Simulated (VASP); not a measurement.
Here is the system:

```
CELL_PARAMETERS angstrom
      0.00000     2.97140     2.97140
      2.97140     0.00000     2.97140
      2.97140     2.97140     0.00000
ATOMIC_POSITIONS crystal
  Al 0.25000 0.25000 0.25000
  Al 0.71635 0.71635 0.78365
  Pt 0.00000 0.00000 0.00000
```

All values below come from PBE GGA, VASP's PBE PAW potentials (set 64) (plane waves; VASP). Settings: 480 eV cut-off, 8×8×8 Γ-centred mesh, first-order Methfessel-Paxton smearing of 0.10 eV, potentials Al Pt.

Unless said otherwise, spin-orbit coupling is left out, though it shifts the bands of the heavy elements here.

**Question.** What does the run give for the energy per atom (σ→0), pressure, largest force, band gap (on the k-mesh) with the smallest direct gap where there is one?

**Answer.** 
```json
{
  "band gap (on the k-mesh)": "none (metal, semimetal or under 0.01 eV)",
  "energy per atom (σ→0)": "-5.373 eV/atom",
  "pressure": "1.37 GPa",
  "largest_force": "1.239 eV/Å"
}
```

The absolute energy has meaning only against runs of the same code, potentials and settings.

The compound is PtAl2 in the fluorite structure. This cell was strained or had an atom moved on purpose.
